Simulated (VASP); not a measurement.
VASP runs on Rh (fcc) share one base input (PBE GGA, plane waves, VASP's PBE PAW potentials (set 64)) and change the settings named in each case.

POSCAR:
```
Rh
1
    0.0000000000     1.8805890000     1.9432850000
    1.9066420000     0.0000000000     1.9432850000
    1.9066420000     1.8805890000     0.0000000000
Rh
1
Direct
  0.0000000000   0.0000000000   0.0000000000
```

**INCAR**
```
# general
SYSTEM   =  Rh
PREC     =  Accurate
ENCUT    =  400   # plane-wave cut-off (eV)
LREAL    =  .FALSE.
LASPH    =  .TRUE.

# electronic loop
EDIFF    =  1E-6   # SCF stop (eV)
NELM     =  100   # most electronic steps
ALGO     =  Normal
LMAXMIX  =  4   # l cut-off of mixed one-centre charges

# smearing
ISMEAR   =  1
SIGMA    =  0.1   # width (eV)

# functional
GGA      =  PE   # PBE

# ions
ISIF     =  2   # forces and stress, cell fixed

# output
LWAVE    =  .FALSE.
LCHARG   =  .FALSE.
```

### KPOINTS
```
Automatic mesh
0
Gamma
15 15 15
0 0 0
```

POTCAR, in this order: Rh_pv (PBE.64 set). Program: vasp_std.

The input is changed, and against the base run the energy per atom (σ→0) increases by 0.008 eV/atom; the pressure goes up by 0.11 GPa. Which change was made?
A) KPOINTS 14×14×14 Monkhorst-Pack mesh
B) KPOINTS 7×7×7 Monkhorst-Pack mesh
C) KPOINTS 10×10×10 Monkhorst-Pack mesh
D) KPOINTS 9×9×9 Monkhorst-Pack mesh

D, KPOINTS 9×9×9 Monkhorst-Pack mesh

The crystal is fcc Rh with its cell strained to orthorhombic symmetry (Fmmm). The cell was not relaxed at this level.
